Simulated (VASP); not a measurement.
# Ga2SnSe (P3m1) in VASP: density of states with PBE

Aim: the density of states of Ga2SnSe with PBE.

All numbers are computed with VASP 6.6.1; they aren't measurements. Logs are shortened: lines on timing, memory, paths and dates and some standing lists are left out, and cuts for length are marked.

### Step 1. The crystal as given

The structure is trigonal, space group P3m1 (No. 156). The conventional cell has a = 4.399 Å, b = 4.399 Å, c = 6.937 Å, α = 90.00°, β = 90.00°, γ = 120.00°. Ga (site symmetry 3m) is surrounded by 1 Sn at 2.70 Å and 3 Se at 2.72 Å. Ga (site symmetry 3m) is surrounded by 1 Se at 2.61 Å and 3 Sn at 2.62 Å. Sn (site symmetry 3m) is surrounded by 4 Ga at 2.62 to 2.70 Å. Se (site symmetry 3m) is surrounded by 4 Ga at 2.61 to 2.72 Å.

The cell was built by a generator and needn't be a form met in nature.

### Step 2. Density of states, PBE

The input, POSCAR:

```
Ga2SnSe
1.0
    4.3990070000      0.0000000000      0.0000000000
   -2.1995030000      3.8096520000      0.0000000000
    0.0000000000      0.0000000000      6.9368000000
Ga Sn Se
2 1 1
Direct
    0.0000000000      0.0000000000      0.0052730000
    0.3333330000      0.6666670000      0.4868860000
    0.0000000000      0.0000000000      0.3940250000
    0.3333330000      0.6666670000      0.8637800000
```

The input, INCAR.step1:

```
ALGO = Normal
EDIFF = 1E-6
ENCUT = 520
GGA = PE
ISIF = 2
ISMEAR = 0
KPAR = 4
LASPH = T
LCHARG = T
LREAL = F
LWAVE = F
NBANDS = 31
NELM = 60
PREC = Accurate
SIGMA = 0.1
```

The input, KPOINTS.step1:

```
k-points
0
Gamma
  10 10 6
```

The input, INCAR.step2:

```
ALGO = Normal
EDIFF = 1E-6
ENCUT = 520
GGA = PE
ICHARG = 11
ISIF = 2
ISMEAR = -5
KPAR = 4
LASPH = T
LCHARG = F
LORBIT = 11
LREAL = F
LWAVE = F
NBANDS = 31
NEDOS = 2001
NELM = 60
PREC = Accurate
SIGMA = 0.1
```

The input, KPOINTS.step2:

```
k-points
0
Gamma
  15 15 9
```

Potentials or basis: VASP PAW PBE potentials, release 64 (Ga_d, Sn_d, Se).

On the command line:

```
cat potpaw_PBE.64/Ga_d/POTCAR potpaw_PBE.64/Sn_d/POTCAR potpaw_PBE.64/Se/POTCAR > POTCAR
cp INCAR.step1 INCAR
cp KPOINTS.step1 KPOINTS
mpirun -np 4 vasp_std > vasp.out
cp INCAR.step2 INCAR
cp KPOINTS.step2 KPOINTS
mpirun -np 4 vasp_std > vasp.out
```

OUTCAR:

```text
EDIFF = 1E-6
   ENCUT = 520
   GGA = PE
   ICHARG = 11
   ISIF = 2
   ISMEAR = -5
   LASPH = T
   LORBIT = 11
   LREAL = F
   NELM = 60
   PREC = Accurate

 ion  position               nearest neighbor table
   1  0.000  0.000  0.005-   3 2.70   4 2.72   4 2.72   4 2.72
   2  0.333  0.667  0.487-   4 2.61   3 2.62   3 2.62   3 2.62
   3  0.000  0.000  0.394-   2 2.62   2 2.62   2 2.62   1 2.70
   4  0.333  0.667  0.864-   2 2.61   1 2.72   1 2.72   1 2.72

  LATTYP: Found a hexagonal cell.
 ALAT       =     4.3990070000
 C/A-ratio  =     1.5769013325

  Lattice vectors:

 A1 = (   4.3990070000,   0.0000000000,   0.0000000000)
 A2 = (  -2.1995030000,   3.8096520000,   0.0000000000)
 A3 = (   0.0000000000,   0.0000000000,   6.9368000000)

Analysis of symmetry for initial positions (statically):
=====================================================================
 Subroutine PRICEL returns:
 Original cell was already a primitive cell.

 Routine SETGRP: Setting up the symmetry group for a
 hexagonal supercell.

 Subroutine GETGRP returns: Found  6 space group operations
 (whereof  6 operations were pure point group operations)
 out of a pool of 24 trial point group operations.

The static configuration has the point symmetry C_3v.

Analysis of symmetry for dynamics (positions and initial velocities):
=====================================================================
 Subroutine PRICEL returns:
 Original cell was already a primitive cell.

 Routine SETGRP: Setting up the symmetry group for a
 hexagonal supercell.

 Subroutine GETGRP returns: Found  6 space group operations
 (whereof  6 operations were pure point group operations)
 out of a pool of 24 trial point group operations.

The dynamic configuration has the point symmetry C_3v.

 Subroutine INISYM returns: Found  6 space group operations
 (whereof  6 operations are pure point group operations),
 and found     1 'primitive' translations

----------------------------------------------------------------------------------------

                                     Primitive cell

  volume of cell :     116.2517

  direct lattice vectors                    reciprocal lattice vectors
     4.399007000  0.000000000  0.000000000     0.227324030  0.131245554  0.000000000
    -2.199503000  3.809652000  0.000000000     0.000000000  0.262491167  0.000000000
     0.000000000  0.000000000  6.936800000     0.000000000  0.000000000  0.144158690

  length of vectors
     4.399007000  4.399006912  6.936800000     0.262491162  0.262491167  0.144158690

  position of ions in fractional coordinates (direct lattice)
     0.000000000  0.000000000  0.005273000
     0.333333000  0.666667000  0.486886000
     0.000000000  0.000000000  0.394025000
     0.333333000  0.666667000  0.863780000

  ion indices of the primitive-cell ions
   primitive index   ion index
                 1           1
                 2           2
                 3           3
                 4           4

----------------------------------------------------------------------------------------

 KPOINTS: k-points

Automatic generation of k-mesh.
 Grid dimensions read from file:
 generate k-points for:   15   15    9

 Generating k-lattice:

  Cartesian coordinates                     Fractional coordinates (reciprocal lattice)
     0.015154935  0.008749704  0.000000000     0.066666667  0.000000000  0.000000000
     0.000000000  0.017499411  0.000000000     0.000000000  0.066666667  0.000000000
     0.000000000  0.000000000  0.016017632     0.000000000  0.000000000  0.111111111

  Length of vectors
     0.017499411  0.017499411  0.016017632

  Shift w.r.t. Gamma in fractional coordinates (k-lattice)
     0.000000000  0.000000000  0.000000000

 TETIRR: Found   2940 inequivalent tetrahedra from    12150

 Subroutine IBZKPT returns following result:
 ===========================================

 Found    211 irreducible k-points:

 Following reciprocal coordinates:
            Coordinates               Weight
  0.000000  0.000000  0.000000      1.000000
  0.066667  0.000000  0.000000      6.000000
  0.133333  0.000000  0.000000      6.000000
  0.200000  0.000000  0.000000      6.000000
  0.266667  0.000000  0.000000      6.000000
  0.333333  0.000000  0.000000      6.000000
[... 16 lines left out ...]
  0.333333  0.200000  0.000000     12.000000
  0.400000  0.200000  0.000000      6.000000
 [... further k-points ...]
   k-points           NKPTS =    211   k-points in BZ     NKDIM =    211   number of bands    NBANDS=     31
   number of dos      NEDOS =   2001   number of ions     NIONS =      4
   total plane-waves  NPLWV =  69984
   dimension x,y,z NGX =    36 NGY =   36 NGZ =   54
   dimension x,y,z NGXF=    72 NGYF=   72 NGZF=  108
   ions per type =               2   1   1
   NGX,Y,Z   is equivalent  to a cutoff of  13.61, 13.61, 12.94 a.u.
   NGXF,Y,Z  is equivalent  to a cutoff of  27.21, 27.21, 25.88 a.u.
 SYSTEM =  unknown system
   PREC   = accura    normal or accurate (medium, high low for compatibility)
   ISTART =      0    job   : 0-new  1-cont  2-samecut
   ICHARG =     11    charge: 1-file 2-atom 10-const
   ISPIN  =      1    spin polarized calculation?
   LNONCOLLINEAR =      F non collinear calculations
   LSORBIT =      F    spin-orbit coupling
   LASPH  =      T    aspherical Exc in radial PAW
   ENCUT  =  520.0 eV  38.22 Ry    6.18 a.u.   8.18  8.18 12.90*2*pi/ulx,y,z
   NELM   =     60;   NELMIN=  2; NELMDL=  0     # of ELM steps
   EDIFF  = 0.1E-05   stopping-criterion for ELM
   LREAL  =      F    real-space projection
   EDIFFG = 0.1E-04   stopping-criterion for IOM
   NSW    =      0    number of steps for IOM
   IBRION =     -1    ionic relax: 0-MD 1-quasi-New 2-CG
   NFREE  =      0    steps in history (QN), initial steepest desc. (CG)
   ISIF   =      2    stress and relaxation
   ISYM   =      2    0-nonsym 1-usesym 2-fastsym
   POTIM  = 0.5000    time-step for ionic-motion
   TEBEG  =    0.0;   TEEND  =   0.0 temperature during run
   PSTRESS=    0.0 pullay stress
   NELECT =      46.0000    total number of electrons
   NUPDOWN=      -1.0000    fix difference up-down
   EMIN   =  10.00;   EMAX   =-10.00  energy-range for DOS
   EFERMI =   0.00;   METHOD = LEGACY
   ISMEAR =    -5;   SIGMA  =   0.10  broadening in eV -4-tet -1-fermi 0-gaus
   EFERMI_NEDOS =   21; number of points for ismear=-14 and -15
   IALGO  =     38    algorithm
   IMIX   =      4    mixing-type and parameters
     AMIX     =   0.40;   BMIX     =  1.00
     AMIX_MAG =   1.60;   BMIX_MAG =  1.00
  volume/ion in A,a.u.               =      29.06       196.13
  Fermi-wavevector in a.u.,A,eV,Ry     =   1.201880  2.271224 19.653823  1.444515
  Thomas-Fermi vector in A             =   2.337677
   LORBIT       =     11    0 simple, 1 ext, 2 COOP (PROOUT), +10 PAW based schemes
   GGA     = PE    functional components
   LHFCALC =     F    Hartree Fock is set to
   AEXX    =    0.0000 exact exchange contribution
   IVDW    =     0    specifies the selected vdW correction
   LEPSILON=     F    determine dielectric tensor
   LRPA    =     F    only Hartree local field effects (RPA)
 non-spin polarized calculation
 Fermi weights with tetrahedron method with Bloechl corrections
  energy-cutoff  :      520.00
  volume of cell :      116.25
 maximum number of plane-waves:      3164
 NGX is ok and might be reduce to    36

 number of electron      45.9999988 magnetization

 Free energy of the ion-electron system (eV)
  ---------------------------------------------------
  ext. energy  EPLUGINS =         0.00000000
  ---------------------------------------------------
  free energy    TOTEN  =       -13.74977973 eV

  energy without entropy =      -13.74977973  energy(sigma->0) =      -13.74977973

 E-fermi :   3.6857     XC(G=0):  -8.8069

 val. band max:        3.7081444279   @ k =   0.0000   0.1333   0.3333
 cond. band min:       3.6528438580   @ k =  -0.0667   0.2000   0.1111
 fundamental gap:     -0.0553005699
 Fermi energy:         3.6856861939

 k-point     1 :       0.0000    0.0000    0.0000
  band No.  band energies     occupation
      1     -17.4533      2.00000
      2     -17.4040      2.00000
      3     -17.4039      2.00000
      4     -17.3614      2.00000
      5     -17.3614      2.00000
      6     -11.8360      2.00000
[... 23 lines left out ...]
     30       8.4378      0.00000
     31       9.4865      0.00000

 k-point     2 :       0.0667    0.0000    0.0000
  band No.  band energies     occupation
      1     -17.4530      2.00000
      2     -17.4042      2.00000
      3     -17.4039      2.00000
      4     -17.3615      2.00000
      5     -17.3610      2.00000
      6     -11.8404      2.00000
[... 23 lines left out ...]
     30       8.6035      0.00000
     31       9.7225      0.00000

 k-point     3 :       0.1333    0.0000    0.0000
  band No.  band energies     occupation
      1     -17.4522      2.00000
      2     -17.4050      2.00000
      3     -17.4039      2.00000
      4     -17.3618      2.00000
      5     -17.3598      2.00000
      6     -11.8499      2.00000
[... 23 lines left out ...]
     30       9.0565      0.00000
     31       9.6860      0.00000

 k-point     4 :       0.2000    0.0000    0.0000
  band No.  band energies     occupation
      1     -17.4510      2.00000
      2     -17.4061      2.00000
      3     -17.4038      2.00000
      4     -17.3622      2.00000
      5     -17.3581      2.00000
      6     -11.8611      2.00000
[... 635 lines left out ...]
     30       9.6362      0.00000
     31      10.3099      0.00000

 k-point    23 :       0.3333    0.2000    0.0000
  band No.  band energies     occupation
      1     -17.4464      2.00000
      2     -17.4093      2.00000
      3     -17.4047      2.00000
      4     -17.3612      2.00000
      5     -17.3543      2.00000
      6     -11.8936      2.00000
[... 23 lines left out ...]
     30       9.9764      0.00000
     31      10.8715      0.00000

 k-point    24 :       0.4000    0.2000    0.0000
  band No.  band energies     occupation
      1     -17.4462      2.00000
      2     -17.4094      2.00000
      3     -17.4048      2.00000
      4     -17.3611      2.00000
      5     -17.3542      2.00000
      6     -11.8950      2.00000
[... 23 lines left out ...]
     30      10.3374      0.00000
     31      10.9204      0.00000

 [... further k-points ...]

------------------------ aborting loop because EDIFF is reached ----------------------------------------

  FORCE on cell =-STRESS in cart. coord.  units (eV):
  Direction    XX          YY          ZZ          XY          YZ          ZX
  --------------------------------------------------------------------------------------
  -------------------------------------------------------------------------------------
  Total       -0.0290745     -0.0290745     -0.0323051     -0.0000000      0.0000000      0.0000000
  in kB       -0.4007039     -0.4007039     -0.4452278     -0.0000001      0.0000000      0.0000000
  external PRESSURE =      -0.4155452 kB  Pullay stress =       0.0000000 kB

 VOLUME and BASIS-vectors are now :
 -----------------------------------------------------------------------------
  energy-cutoff  :      520.00
  volume of cell :      116.25
      direct lattice vectors                 reciprocal lattice vectors
     4.399007000  0.000000000  0.000000000     0.227324030  0.131245554  0.000000000
    -2.199503000  3.809652000  0.000000000     0.000000000  0.262491167  0.000000000
     0.000000000  0.000000000  6.936800000     0.000000000  0.000000000  0.144158690

 POSITION                                       TOTAL-FORCE (eV/Angst)
 -----------------------------------------------------------------------------------
      0.00000      0.00000      0.03658        -0.000000      0.000000     -0.000767
     -0.00000      2.53977      3.37743         0.000000     -0.000000      0.001313
      0.00000      0.00000      2.73327        -0.000000      0.000000     -0.008987
     -0.00000      2.53977      5.99187        -0.000000      0.000000      0.008441
 -----------------------------------------------------------------------------------
    total drift:                                0.001465     -0.000846      0.001008

  FREE ENERGIE OF THE ION-ELECTRON SYSTEM (eV)
  ---------------------------------------------------
  free  energy   TOTEN  =       -13.7497797280 eV

  energy  without entropy=      -13.7497797280  energy(sigma->0) =      -13.74977973

 total charge

# of ion       s       p       d       tot
------------------------------------------
    1        0.996   0.493   9.955  11.444
    2        0.947   0.733   9.955  11.635
    3        1.174   1.247   9.965  12.386
    4        1.471   2.290   0.021   3.781
--------------------------------------------------
tot          4.587   4.763  29.896  39.247
```

It took 5.1 min on 4 MPI ranks of Intel Xeon Platinum 8375C at 2.90GHz (Ice Lake), shared host; peak memory 0.78 GiB.

What came out:

| Item | Value |
| --- | --- |
| Valence electrons inside the program's atomic spheres | Ga 11.44, 11.63; Sn 12.39; Se 3.78 |

States per cell in windows of 1 eV (zero at the Fermi level; states under -8 eV left out):
```
from (eV)  total  Se4_p  Sn3_p  Ga1_p  Ga2_p  Ga1_s  Ga2_s
     -8.0   0.66   0.02   0.01   0.00   0.02   0.10   0.04
     -7.0   1.86   0.21   0.07   0.01   0.01   0.47   0.25
     -6.0   1.14   0.11   0.06   0.02   0.03   0.11   0.17
     -5.0   1.14   0.28   0.04   0.06   0.03   0.02   0.08
     -4.0   2.85   0.89   0.13   0.17   0.11   0.04   0.08
     -3.0   1.68   0.39   0.19   0.08   0.10   0.05   0.06
     -2.0   2.35   0.33   0.47   0.10   0.24   0.09   0.03
     -1.0   1.03   0.06   0.27   0.03   0.16   0.02   0.02
      0.0   1.60   0.19   0.18   0.13   0.07   0.20   0.02
      1.0   1.43   0.13   0.10   0.13   0.06   0.08   0.10
      2.0   2.13   0.13   0.12   0.26   0.14   0.03   0.11
      3.0   3.57   0.24   0.17   0.52   0.29   0.03   0.07
      4.0   2.25   0.15   0.15   0.29   0.22   0.01   0.05
      5.0   2.19   0.12   0.19   0.19   0.18   0.01   0.04
      6.0   2.20   0.11   0.19   0.12   0.18   0.01   0.03
      7.0   0.62   0.03   0.05   0.04   0.05   0.00   0.01
```

Caveat: tetrahedron occupations give inexact forces and stress in metals.
